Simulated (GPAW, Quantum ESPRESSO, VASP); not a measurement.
**Code comparison for C (C2/m, 2 atoms in the cell)**

Self-consistent single point, at a second geometry (lattice scaled by 0.98). First geometry:

```yaml
crystal:
  lattice:
    - [2.12732, -1.22828, 0.00000]
    - [2.12732, 1.22828, 0.00000]
    - [-1.37907, 0.00000, 3.50284]
  atoms:
    - { symbol: C, position: [0.83336, 0.83336, 0.00009] }
    - { symbol: C, position: [0.16664, 0.16664, 0.99991] }
```

Shared settings, as Quantum ESPRESSO writes them: occupations = smearing; smearing = gauss; degauss = 0.0036749 Ry; K_POINTS = automatic 16 16 9 0 0 0. Potentials and cutoffs stand in the table.

| code | model | ΔF from the first geometry (meV/atom) | pressure (GPa) | largest force (eV/Å) | gap on the mesh (eV) | cutoff |
|---|---|---|---|---|---|---|
| Quantum ESPRESSO | PBEsol, SSSP 1.1.2 efficiency (PBE) pseudopotentials | 34.3 | 19.76 | 0.002 | 0.610 | 45 Ry |
| VASP | PBEsol, VASP's PBE PAW potentials (set 64) | 34.3 | 17.79 | 0.003 | 0.611 | 400 eV |
| GPAW | PBEsol, GPAW PAW datasets PBEsol (made by gpaw-setup) | 33.8 | – | 0.002 | 0.610 | 950 eV |

For VASP (by 1.9 GPa) the energy change implies a higher mean pressure, against the two pressures, than for Quantum ESPRESSO: a sign of finite-basis (Pulay) stress.

A dash marks a value that a program does not give, or that is left out as unsure.

The crystal is a stacking of graphite, a semimetal. The gap of 0.61 eV is an artefact of the k-mesh, which misses the points near K where the bands meet; the programs agree on it because they share the mesh.

The spread over the programs that give each value: ΔF from the first geometry within 0.5 meV/atom; pressure within 1.97 GPa; largest force within 0.001 eV/Å; gap on the mesh within 0.001 eV.

The pressure of GPAW is left out: its cutoff lies under the one at which its stress was checked.

VASP's run is marked for a possible Pulay error in its stress at this cutoff; no cutoff test was made.

The starting cell comes from a database of computed structures (which also holds hypothetical and non-ambient phases and stackings), without a prior relaxation at this level. For this run, on top of that: lattice scaled by 0.98.

Left out of this page: unnamed code, ABINIT, CP2K, FLEUR and SIESTA (not drawn, or without a comparable value).
